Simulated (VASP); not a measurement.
Computed with r2SCAN+rVV10, VASP's PBE PAW potentials (set 64) (plane waves; VASP 6.6.1).

The input files of a VASP run:

KPOINTS:
```
kpoints
0
Gamma
 8 8 8
0 0 0
```

POSCAR:
```
AuAl2
1
    0.0000000000     3.0000000000     3.0000000000
    3.0000000000     0.0000000000     3.0000000000
    3.0000000000     3.0000000000     0.0000000000
Al Au
2 1
Direct
  0.2500000000   0.2500000000   0.2500000000
  0.7500000000   0.7500000000   0.7500000000
  0.0000000000   0.0000000000   0.0000000000
```

INCAR:
```
ALGO  =  Normal
BPARAM  =  11.95
CPARAM  =  0.0093
EDIFF  =  1E-6
EDIFFG  =  -0.02
ENCUT  =  520
IBRION  =  2
ISIF  =  3
ISMEAR  =  1
LASPH  =  .True.
LCHARG  =  .False.
LMAXMIX  =  6
LMIXTAU  =  .True.
LREAL  =  .False.
LUSE_VDW  =  .True.
LWAVE  =  .False.
METAGGA  =  R2SCAN
NELM  =  100
NSW  =  60
PREC  =  Accurate
SIGMA  =  0.1
SYSTEM  =  AuAl2
```

POTCAR, in this order: Al Au (PBE.64 set). Program: vasp_std.

What VASP printed:

File OUTCAR:
```
 ion  position               nearest neighbor table
   1  0.250  0.250  0.250-   3 2.60   3 2.60   3 2.60   3 2.60   2 3.00   2 3.00   2 3.00   2 3.00
                             2 3.00   2 3.00
   2  0.750  0.750  0.750-   3 2.60   3 2.60   3 2.60   3 2.60   1 3.00   1 3.00   1 3.00   1 3.00
                             1 3.00   1 3.00
   3  0.000  0.000  0.000-   2 2.60   2 2.60   2 2.60   1 2.60   2 2.60   1 2.60   1 2.60   1 2.60
  LATTYP: Found a face centered cubic cell.
 ALAT       =     6.0000000000
 Subroutine PRICEL returns:
 Original cell was already a primitive cell.
 Subroutine GETGRP returns: Found 48 space group operations
The static configuration has the point symmetry O_h .
The dynamic configuration has the point symmetry O_h .
 Subroutine INISYM returns: Found 48 space group operations
 Subroutine IBZKPT returns following result:
 Found     29 irreducible k-points:

 Following reciprocal coordinates:
            Coordinates               Weight
  0.000000  0.000000  0.000000      1.000000
  0.125000  0.000000  0.000000      8.000000
  0.250000  0.000000  0.000000      8.000000
  0.375000  0.000000  0.000000      8.000000
  0.500000  0.000000  0.000000      4.000000
  0.125000  0.125000  0.000000      6.000000
  0.250000  0.125000  0.000000     24.000000
  0.375000  0.125000  0.000000     24.000000
  0.500000  0.125000  0.000000     24.000000
 -0.375000  0.125000  0.000000     24.000000
 -0.250000  0.125000  0.000000     24.000000
 -0.125000  0.125000  0.000000     12.000000
  0.250000  0.250000  0.000000      6.000000
  0.375000  0.250000  0.000000     24.000000
  0.500000  0.250000  0.000000     24.000000
 -0.375000  0.250000  0.000000     24.000000
 -0.250000  0.250000  0.000000     12.000000
  0.375000  0.375000  0.000000      6.000000
  0.500000  0.375000  0.000000     24.000000
 -0.375000  0.375000  0.000000     12.000000
  0.500000  0.500000  0.000000      3.000000
  0.375000  0.250000  0.125000     24.000000
  0.500000  0.250000  0.125000     48.000000
 -0.375000  0.250000  0.125000     24.000000
  0.500000  0.375000  0.125000     24.000000
 -0.375000  0.375000  0.125000     48.000000
 -0.250000  0.375000  0.125000     24.000000
 -0.375000  0.500000  0.125000     12.000000
 -0.250000  0.500000  0.250000      6.000000
   k-points           NKPTS =     29   k-points in BZ     NKDIM =     29   number of bands    NBANDS=     12
   number of dos      NEDOS =    301   number of ions     NIONS =      3
   total plane-waves  NPLWV =  32768
   dimension x,y,z NGX =    32 NGY =   32 NGZ =   32
   dimension x,y,z NGXF=    64 NGYF=   64 NGZF=   64
   ions per type =               2   1
   PREC   = accura    normal or accurate (medium, high low for compatibility)
   ISTART =      0    job   : 0-new  1-cont  2-samecut
   ICHARG =      2    charge: 1-file 2-atom 10-const
   ISPIN  =      1    spin polarized calculation?
   LNONCOLLINEAR =      F non collinear calculations
   LSORBIT =      F    spin-orbit coupling
   INIWAV =      1    electr: 0-lowe 1-rand  2-diag
   ENCUT  =  520.0 eV  38.22 Ry    6.18 a.u.   7.89  7.89  7.89*2*pi/ulx,y,z
   NELM   =    100;   NELMIN=  2; NELMDL= -5     # of ELM steps
   EDIFF  = 0.1E-05   stopping-criterion for ELM
   LREAL  =      F    real-space projection
   NLSPLINE    = F    spline interpolate recip. space projectors
   LMAXMIX     =    6 max onsite mixed and CHGCAR
   VOSKOWN=      0    Vosko Wilk Nusair interpolation
   EDIFFG = -.2E-01   stopping-criterion for IOM
   NSW    =     60    number of steps for IOM
   NBLOCK =      1;   KBLOCK =     60    inner block; outer block
   IBRION =      2    ionic relax: 0-MD 1-quasi-New 2-CG
   NFREE  =      1    steps in history (QN), initial steepest desc. (CG)
   ISIF   =      3    stress and relaxation
   ISYM   =      2    0-nonsym 1-usesym 2-fastsym
...
```

File OSZICAR:
```
       N       E                     dE             d eps       ncg     rms          rms(c)
DAV:   1     0.646082124063E+01    0.64608E+01   -0.73382E+03   720   0.121E+03
DAV:   2    -0.684945397073E+02   -0.74955E+02   -0.69351E+02   820   0.208E+02
DAV:   3    -0.705314422985E+02   -0.20369E+01   -0.20071E+01   852   0.349E+01
DAV:   4    -0.705491766524E+02   -0.17734E-01   -0.17720E-01   828   0.376E+00
DAV:   5    -0.705494863628E+02   -0.30971E-03   -0.30970E-03   860   0.529E-01    0.103E+01
DAV:   6    -0.651718111111E+02    0.53777E+01   -0.92934E+00   784   0.364E+01    0.556E+00
DAV:   7    -0.650800650898E+02    0.91746E-01   -0.64336E-01   752   0.900E+00    0.239E+00
DAV:   8    -0.651453880236E+02   -0.65323E-01   -0.12697E-01   736   0.267E+00    0.591E-01
DAV:   9    -0.651224868768E+02    0.22901E-01   -0.50895E-02   732   0.189E+00    0.191E-01
DAV:  10    -0.651539032851E+02   -0.31416E-01   -0.16993E-02   704   0.114E+00    0.138E-01
DAV:  11    -0.651535213552E+02    0.38193E-03   -0.78010E-04   844   0.311E-01    0.617E-02
DAV:  12    -0.651539875046E+02   -0.46615E-03   -0.77062E-04   704   0.326E-01    0.114E-02
DAV:  13    -0.651539618947E+02    0.25610E-04   -0.17634E-04   720   0.168E-01    0.974E-03
DAV:  14    -0.651539555249E+02    0.63699E-05   -0.23627E-06   756   0.183E-02    0.674E-03
DAV:  15    -0.651539543548E+02    0.11701E-05   -0.12351E-06   504   0.117E-02    0.937E-04
DAV:  16    -0.651539535014E+02    0.85342E-06   -0.17571E-07   376   0.482E-03
   1 F= -.65153954E+02 E0= -.65153794E+02  d E =-.651540E+02
       N       E                     dE             d eps       ncg     rms          rms(c)
DAV:   1    -0.651689878763E+02   -0.15034E-01   -0.22311E-01   768   0.553E+00    0.808E-01
DAV:   2    -0.651541570837E+02    0.14831E-01   -0.56294E-02   776   0.299E+00    0.248E-01
DAV:   3    -0.651541394791E+02    0.17605E-04   -0.12214E-03   716   0.325E-01    0.141E-01
DAV:   4    -0.651538527281E+02    0.28675E-03   -0.56442E-04   740   0.199E-01    0.407E-02
DAV:   5    -0.651538217647E+02    0.30963E-04   -0.41213E-04   720   0.229E-01    0.192E-02
DAV:   6    -0.651540419740E+02   -0.22021E-03   -0.19241E-04   700   0.135E-01    0.127E-02
DAV:   7    -0.651540677246E+02   -0.25751E-04   -0.76931E-06   756   0.273E-02    0.135E-03
DAV:   8    -0.651540686040E+02   -0.87932E-06   -0.12398E-06   464   0.113E-02
   2 F= -.65154069E+02 E0= -.65153896E+02  d E =-.115103E-03
       N       E                     dE             d eps       ncg     rms          rms(c)
DAV:   1    -0.651576240803E+02   -0.35564E-02   -0.46398E-02   764   0.252E+00    0.378E-01
DAV:   2    -0.651545254881E+02    0.30986E-02   -0.11386E-02   768   0.135E+00    0.119E-01
DAV:   3    -0.651545007413E+02    0.24747E-04   -0.24607E-04   720   0.143E-01    0.701E-02
DAV:   4    -0.651544386623E+02    0.62079E-04   -0.12336E-04   736   0.939E-02    0.186E-02
DAV:   5    -0.651544168124E+02    0.21850E-04   -0.90829E-05   712   0.107E-01    0.831E-03
DAV:   6    -0.651544737976E+02   -0.56985E-04   -0.40291E-05   700   0.615E-02    0.586E-03
DAV:   7    -0.651544767995E+02   -0.30019E-05   -0.15126E-06   508   0.122E-02    0.904E-04
DAV:   8    -0.651544778409E+02   -0.10414E-05   -0.25305E-07   348   0.499E-03    0.468E-04
DAV:   9    -0.651544774815E+02    0.35939E-06   -0.56639E-08   348   0.265E-03
   3 F= -.65154477E+02 E0= -.65154314E+02  d E =-.523980E-03
```

**OUTCAR**
```
------------------------ aborting loop because EDIFF is reached ----------------------------------------
  FORCE on cell =-STRESS in cart. coord.  units (eV):
  Direction    XX          YY          ZZ          XY          YZ          ZX
  --------------------------------------------------------------------------------------
  Total        0.0150642      0.0150642      0.0150642     -0.0000000      0.0000000     -0.0000000
  in kB        0.4492678      0.4492678      0.4492678     -0.0000000      0.0000000     -0.0000000
  external PRESSURE =       0.4492678 kB  Pullay stress =       0.0000000 kB
  volume of cell :       53.72
      direct lattice vectors                 reciprocal lattice vectors
     0.000000000  2.994843633  2.994843633    -0.166953625  0.166953625  0.166953625
     2.994843633  0.000000000  2.994843633     0.166953625 -0.166953625  0.166953625
     2.994843633  2.994843633 -0.000000000     0.166953625  0.166953625 -0.166953625
 POSITION                                       TOTAL-FORCE (eV/Angst)
 -----------------------------------------------------------------------------------
      1.49742      1.49742      1.49742        -0.000000     -0.000000     -0.000000
      4.49227      4.49227      4.49227         0.000000      0.000000      0.000000
      0.00000      0.00000      0.00000        -0.000000     -0.000000     -0.000000
 -----------------------------------------------------------------------------------
    total drift:                                0.000000     -0.000000      0.000000
  FREE ENERGIE OF THE ION-ELECTRON SYSTEM (eV)
  ---------------------------------------------------
  free  energy   TOTEN  =       -65.1544774815 eV

  energy  without entropy=      -65.1539875896  energy(sigma->0) =      -65.15431418

 reached required accuracy - stopping structural energy minimisation
```
(Selected blocks of OUTCAR.)

File CONTCAR:
```
AuAl2
   1.00000000000000
     0.0000000000000000    2.9948436334938560    2.9948436334938560
     2.9948436334938560    0.0000000000000000    2.9948436334938560
     2.9948436334938560    2.9948436334938560   -0.0000000000000000
  Al              Au
     2     1
Direct
     0.2500000000000000    0.2500000000000000    0.2500000000000000
     0.7500000000000000    0.7500000000000000    0.7500000000000000
     0.0000000000000000    0.0000000000000000    0.0000000000000000
```

The compound is AuAl2 in the fluorite structure. This run relaxes it. Symmetry was kept, so distortions that lower it aren't found. The start is a generated cell with a cubic lattice constant of 6.0 Å. The electron count is odd and the run is not spin-polarised, which forces a metal.
